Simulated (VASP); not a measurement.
# Mn2Ni5AsCl2 (an interface model) in VASP: single point with r2SCAN

Aim: the single point of Mn2Ni5AsCl2 (an interface model) with r2SCAN.

Program: VASP 6.6.1. These are calculated values, not measurements. Logs are shortened: lines on timing, memory, paths and dates and some standing lists are left out, and cuts for length are marked.

**1. The crystal as given**

The cell holds a interface, 10 atoms: a = 6.242 Å, b = 3.607 Å, c = 6.982 Å, α = 89.86°, β = 89.86°, γ = 90.38°.

The cell was built by a generator and needn't be a form met in nature.

**2. Single point, r2SCAN**

The input, POSCAR:

```
Mn2Ni5AsCl2
1.0
    6.2417650000     -0.0208910000      0.0078580000
   -0.0119880000      3.6070240000      0.0045110000
    0.0087810000      0.0087840000      6.9824820000
Mn Cl Ni As
2 2 5 1
Direct
    0.9613140000      0.8567110000      0.2915010000
    0.1298880000      0.3517320000      0.8817890000
    0.7963870000      0.3321700000      0.0877990000
    0.2976280000      0.8654190000      0.1125600000
    0.4073430000      0.8806450000      0.8625330000
    0.4037050000      0.3626760000      0.6164090000
    0.8460970000      0.8416280000      0.8529260000
    0.8497670000      0.3255200000      0.6023660000
    0.1350300000      0.8483170000      0.5973630000
    0.6174360000      0.8716590000      0.6052010000
```

The input, INCAR.step1:

```
SYSTEM = Mn2Ni5AsCl2
PREC = Accurate
ENCUT = 520
ISMEAR = -5
SIGMA = 0.0424
LREAL = .FALSE.
LASPH = .TRUE.
NELM = 100
LMAXMIX = 4
NBANDS = 58
GGA = PE
ALGO = Normal
EDIFF = 1E-4
LWAVE = .TRUE.
LCHARG = .FALSE.
```

The input, INCAR.step2:

```
SYSTEM = Mn2Ni5AsCl2
PREC = Accurate
ENCUT = 520
EDIFF = 1E-6
ISMEAR = 0
SIGMA = 0.0424
LREAL = .FALSE.
LASPH = .TRUE.
NELM = 100
ALGO = Normal
ISIF = 2
LWAVE = .FALSE.
LCHARG = .FALSE.
LMAXMIX = 4
METAGGA = R2SCAN
LMIXTAU = .TRUE.
LORBIT = 10
NBANDS = 58
ISTART = 1
```

The input, KPOINTS:

```
Automatic mesh
0
Gamma
  3 5 3
  0 0 0.5
```

Potentials or basis: VASP PAW PBE potentials, release 64 (Mn_pv, Cl, Ni, As).

On the command line:

```
$ cat potpaw_PBE.64/Mn_pv/POTCAR potpaw_PBE.64/Cl/POTCAR potpaw_PBE.64/Ni/POTCAR potpaw_PBE.64/As/POTCAR > POTCAR
$ cp INCAR.step1 INCAR
$ mpirun -np 1 vasp_std > vasp.out
$ cp INCAR.step2 INCAR
$ mpirun -np 1 vasp_std > vasp.out
```

OUTCAR:

```text
SYSTEM = Mn2Ni5AsCl2
   PREC = Accurate
   ENCUT = 520
   EDIFF = 1E-6
   ISMEAR = 0
   LREAL = .FALSE.
   LASPH = .TRUE.
   NELM = 100
   ISIF = 2
   METAGGA = R2SCAN
   LORBIT = 10
   ISTART = 1

 ion  position               nearest neighbor table
   1  0.961  0.857  0.292-   9 2.40   4 2.44   3 2.46   3 2.58   8 2.84   8 2.97
   2  0.130  0.352  0.882-   5 2.44   6 2.52   7 2.52   3 2.53   7 2.55   5 2.57   4 2.61   8 2.62
                             4 2.67   9 2.67   9 2.69
   3  0.796  0.332  0.088-   7 2.44   1 2.46   7 2.48   2 2.53   1 2.58
   4  0.298  0.865  0.113-   5 1.87   1 2.44   2 2.61   2 2.67
   5  0.407  0.881  0.863-   4 1.87  10 2.22   2 2.44   6 2.44   9 2.52   6 2.54   2 2.57   7 2.74

   6  0.404  0.363  0.616-  10 2.23  10 2.26   9 2.44   5 2.44   9 2.50   2 2.52   5 2.54   8 2.79

   7  0.846  0.842  0.853-  10 2.25   3 2.44   8 2.47   3 2.48   2 2.52   9 2.53   2 2.55   8 2.56
                             5 2.74
   8  0.850  0.326  0.602-  10 2.18  10 2.45   7 2.47   9 2.49   7 2.56   9 2.59   2 2.62   6 2.79
                             1 2.84   1 2.97
   9  0.135  0.848  0.597-   1 2.40   6 2.44   8 2.49   6 2.50   5 2.52   7 2.53   8 2.59   2 2.67
                             2 2.69
  10  0.617  0.872  0.605-   8 2.18   5 2.22   6 2.23   7 2.25   6 2.26   8 2.45

  LATTYP: Found a triclinic cell.
 ALAT       =     3.6070467418
 B/A-ratio  =     2.1810519542
 C/A-ratio  =     1.7304474696
 COS(alpha) =     0.0008278420
 COS(beta)  =     0.0066688263
 COS(gamma) =     0.4607171497

  Lattice vectors:

 A1 = (   0.0119880000,  -3.6070240000,  -0.0045110000)
 A2 = (   0.0032070000,  -3.6158080000,  -6.9869930000)
 A3 = (   6.2417650000,  -0.0208910000,   0.0078580000)

Analysis of symmetry for initial positions (statically):
=====================================================================
 Subroutine PRICEL returns:
 Original cell was already a primitive cell.

 Routine SETGRP: Setting up the symmetry group for a
 triclinic supercell.

 Subroutine GETGRP returns: Found  1 space group operations
 (whereof  1 operations were pure point group operations)
 out of a pool of  2 trial point group operations.

The static configuration has the point symmetry C_1 .

Analysis of symmetry for dynamics (positions and initial velocities):
=====================================================================
 Subroutine PRICEL returns:
 Original cell was already a primitive cell.

 Routine SETGRP: Setting up the symmetry group for a
 triclinic supercell.

 Subroutine GETGRP returns: Found  1 space group operations
 (whereof  1 operations were pure point group operations)
 out of a pool of  2 trial point group operations.

The dynamic configuration has the point symmetry C_1 .

 Subroutine INISYM returns: Found  1 space group operations
 (whereof  1 operations are pure point group operations),
 and found     1 'primitive' translations

----------------------------------------------------------------------------------------

                                     Primitive cell

  volume of cell :     157.2027

  direct lattice vectors                    reciprocal lattice vectors
     6.241765000 -0.020891000  0.007858000     0.160213132  0.000532724 -0.000202150
    -0.011988000  3.607024000  0.004511000     0.000928356  0.277240381 -0.000349937
     0.008781000  0.008784000  6.982482000    -0.000180902 -0.000179709  0.143216004

  length of vectors
     6.241804907  3.607046742  6.982493047     0.160214145  0.277242156  0.143216231

  position of ions in fractional coordinates (direct lattice)
     0.961314000  0.856711000  0.291501000
     0.129888000  0.351732000  0.881789000
     0.796387000  0.332170000  0.087799000
     0.297628000  0.865419000  0.112560000
     0.407343000  0.880645000  0.862533000
     0.403705000  0.362676000  0.616409000
     0.846097000  0.841628000  0.852926000
     0.849767000  0.325520000  0.602366000
     0.135030000  0.848317000  0.597363000
     0.617436000  0.871659000  0.605201000

  ion indices of the primitive-cell ions
   primitive index   ion index
[... 26 lines left out ...]
  Length of vectors
     0.053404715  0.055448431  0.047738744

  Shift w.r.t. Gamma in fractional coordinates (k-lattice)
     0.000000000  0.000000000  0.500000000

 Subroutine IBZKPT returns following result:
 ===========================================

 Found     23 irreducible k-points:

 Following reciprocal coordinates:
            Coordinates               Weight
  0.000000  0.000000  0.166667      2.000000
  0.333333  0.000000  0.166667      2.000000
 -0.333333 -0.000000  0.166667      2.000000
 -0.000000  0.200000  0.166667      2.000000
  0.333333  0.200000  0.166667      2.000000
 -0.333333  0.200000  0.166667      2.000000
[... 15 lines left out ...]
  0.333333  0.400000  0.500000      2.000000
 -0.333333  0.400000  0.500000      2.000000
   k-points           NKPTS =     23   k-points in BZ     NKDIM =     23   number of bands    NBANDS=     58
   number of dos      NEDOS =    301   number of ions     NIONS =     10
   total plane-waves  NPLWV =  72576
   dimension x,y,z NGX =    48 NGY =   28 NGZ =   54
   dimension x,y,z NGXF=    96 NGYF=   56 NGZF=  108
   ions per type =               2   2   5   1
   NGX,Y,Z   is equivalent  to a cutoff of  12.78, 12.90, 12.86 a.u.
   NGXF,Y,Z  is equivalent  to a cutoff of  25.57, 25.81, 25.71 a.u.
 SYSTEM =  Mn2Ni5AsCl2
   PREC   = accura    normal or accurate (medium, high low for compatibility)
   ISTART =      1    job   : 0-new  1-cont  2-samecut
   ICHARG =      0    charge: 1-file 2-atom 10-const
   ISPIN  =      1    spin polarized calculation?
   LNONCOLLINEAR =      F non collinear calculations
   LSORBIT =      F    spin-orbit coupling
   LASPH  =      T    aspherical Exc in radial PAW
   ENCUT  =  520.0 eV  38.22 Ry    6.18 a.u.  11.61  6.71 12.98*2*pi/ulx,y,z
   NELM   =    100;   NELMIN=  2; NELMDL=  0     # of ELM steps
   EDIFF  = 0.1E-05   stopping-criterion for ELM
   LREAL  =      F    real-space projection
   EDIFFG = 0.1E-04   stopping-criterion for IOM
   NSW    =      0    number of steps for IOM
   IBRION =     -1    ionic relax: 0-MD 1-quasi-New 2-CG
   NFREE  =      0    steps in history (QN), initial steepest desc. (CG)
   ISIF   =      2    stress and relaxation
   ISYM   =      2    0-nonsym 1-usesym 2-fastsym
   POTIM  = 0.5000    time-step for ionic-motion
   TEBEG  =    0.0;   TEEND  =   0.0 temperature during run
   PSTRESS=    0.0 pullay stress
   NELECT =      95.0000    total number of electrons
   NUPDOWN=      -1.0000    fix difference up-down
   EMIN   =  10.00;   EMAX   =-10.00  energy-range for DOS
   EFERMI =   0.00;   METHOD = LEGACY
   ISMEAR =     0;   SIGMA  =   0.04  broadening in eV -4-tet -1-fermi 0-gaus
   EFERMI_NEDOS =   21; number of points for ismear=-14 and -15
   IALGO  =     38    algorithm
   IMIX   =      4    mixing-type and parameters
     AMIX     =   0.40;   BMIX     =  1.00
     AMIX_MAG =   1.60;   BMIX_MAG =  1.00
  volume/ion in A,a.u.               =      15.72       106.09
  Fermi-wavevector in a.u.,A,eV,Ry     =   1.384085  2.615541 26.064552  1.915691
  Thomas-Fermi vector in A             =   2.508622
   LORBIT       =     10    0 simple, 1 ext, 2 COOP (PROOUT), +10 PAW based schemes
   METAGGA = R2SCAN    functional components
   LHFCALC =     F    Hartree Fock is set to
   AEXX    =    0.0000 exact exchange contribution
   IVDW    =     0    specifies the selected vdW correction
   LEPSILON=     F    determine dielectric tensor
   LRPA    =     F    only Hartree local field effects (RPA)
 non-spin polarized calculation
 Gauss-broadening in eV      SIGMA  =   0.04
  energy-cutoff  :      520.00
  volume of cell :      157.20
 maximum number of plane-waves:      4255
 NGX is ok and might be reduce to    48
   NGX = 23   NGY = 13   NGZ = 25

 number of electron      95.0000016 magnetization

 Free energy of the ion-electron system (eV)
  ---------------------------------------------------
  ext. energy  EPLUGINS =         0.00000000
  ---------------------------------------------------
  free energy    TOTEN  =      -111.02092433 eV

  energy without entropy =     -111.00413468  energy(sigma->0) =     -111.01252951

 E-fermi :   6.2464     XC(G=0): -11.6592

 val. band max:        6.2438123221   @ k =  -0.3333   0.4000   0.1667
 cond. band min:       6.2477782140   @ k =   0.0000   0.0000   0.5000
 fundamental gap:      0.0039658919
 Fermi energy:         6.2464432125

 k-point     1 :       0.0000    0.0000    0.1667
  band No.  band energies     occupation
      1     -43.5021      2.00000
      2     -43.4442      2.00000
      3     -43.4004      2.00000
      4     -43.2546      2.00000
      5     -43.0943      2.00000
      6     -43.0887      2.00000
[... 1392 lines left out ...]
     57       9.1177      0.00000
     58      10.3239      0.00000

------------------------ aborting loop because EDIFF is reached ----------------------------------------

  FORCE on cell =-STRESS in cart. coord.  units (eV):
  Direction    XX          YY          ZZ          XY          YZ          ZX
  --------------------------------------------------------------------------------------
  -------------------------------------------------------------------------------------
  Total       -4.8928280     -6.8790789      0.8047716      0.1611233     -0.8561305     -2.7359823
  in kB      -49.8666810    -70.1101360      8.2020637      1.6421350     -8.7255030    -27.8845604
  external PRESSURE =     -37.2582511 kB  Pullay stress =       0.0000000 kB

 VOLUME and BASIS-vectors are now :
 -----------------------------------------------------------------------------
  energy-cutoff  :      520.00
  volume of cell :      157.20
      direct lattice vectors                 reciprocal lattice vectors
     6.241765000 -0.020891000  0.007858000     0.160213132  0.000532724 -0.000202150
    -0.011988000  3.607024000  0.004511000     0.000928356  0.277240381 -0.000349937
     0.008781000  0.008784000  6.982482000    -0.000180902 -0.000179709  0.143216004

 POSITION                                       TOTAL-FORCE (eV/Angst)
 -----------------------------------------------------------------------------------
      5.99259      3.07265      2.04682         0.130891     -0.054122      0.534619
      0.81426      1.27374      6.15968        -0.338875      0.100946     -1.309287
      4.96765      1.18228      0.62081         0.807866      0.186897      0.778431
      1.84834      3.11636      0.79219        -2.372066     -0.195335      4.951747
      2.53956      3.17557      6.02979         0.823086     -0.237061     -4.023280
      2.52090      1.30516      4.30887        -0.867964      0.362875      0.311467
      5.27854      3.02559      5.96599         0.584264     -0.132034      0.439845
      5.30543      1.16170      4.21416         1.236012      1.299893     -0.485162
      0.83790      3.06233      4.17596        -0.351127      0.034491      0.465546
      3.84876      3.13651      4.23459         0.347912     -1.366549     -1.663925
 -----------------------------------------------------------------------------------
    total drift:                               -0.019125      0.010371     -0.024963

  FREE ENERGIE OF THE ION-ELECTRON SYSTEM (eV)
  ---------------------------------------------------
  free  energy   TOTEN  =      -111.0209243295 eV

  energy  without entropy=     -111.0041346841  energy(sigma->0) =     -111.01252951

 total charge

# of ion       s       p       d       tot
------------------------------------------
    1        0.224   6.130   5.128  11.483
    2        0.287   6.207   5.104  11.598
    3        1.610   3.488   0.000   5.098
    4        1.609   3.550   0.000   5.159
    5        0.539   0.626   8.602   9.768
    6        0.492   0.480   8.453   9.425
    7        0.442   0.413   8.497   9.353
    8        0.465   0.469   8.420   9.354
    9        0.480   0.406   8.345   9.231
   10        1.200   1.629   0.132   2.961
--------------------------------------------------
tot          7.348  23.399  52.682  83.429
```

Run time: 15 min. Hardware: 1 thread of AMD EPYC 9R45 (Zen 5), shared host; peak memory 0.36 GiB.

Results:

```
Free energy                                           : -111.0209 eV
Pressure                                              : -3.7 GPa
Largest force                                         : 5.494 eV/Å
Band gap on the k mesh                                : none (metal or under the smearing width)
Valence electrons inside the program's atomic spheres : Mn 11.48, 11.60; Cl 5.10, 5.16; Ni 9.77, 9.43, 9.35, 9.23; As 2.96
```

Forces on the atoms (eV/Å):
```
Mn   0.131 -0.054  0.535
Mn  -0.339  0.101 -1.309
Cl   0.808  0.187  0.778
Cl  -2.372 -0.195  4.952
Ni   0.823 -0.237 -4.023
Ni  -0.868  0.363  0.311
Ni   0.584 -0.132  0.440
Ni   1.236  1.300 -0.485
Ni  -0.351  0.034  0.466
As   0.348 -1.367 -1.664
```

Stress tensor (GPa, compression positive):
```
-4.99  0.16 -2.79
 0.16 -7.01 -0.87
-2.79 -0.87  0.82
```

Caveat: the PAW data sets were made with another functional, which shifts forces and pressure a little; an odd number of electrons without spin polarisation forces a metal; a magnetic or distorted state may lie lower; the run has no spin polarisation; semilocal functionals often make such compounds metallic where correlation or magnetic order opens a gap, which also shifts bond lengths; tetrahedron occupations give inexact forces and stress in metals. Spin polarisation is off, so any magnetic state and its effect on volume and gap are missing.
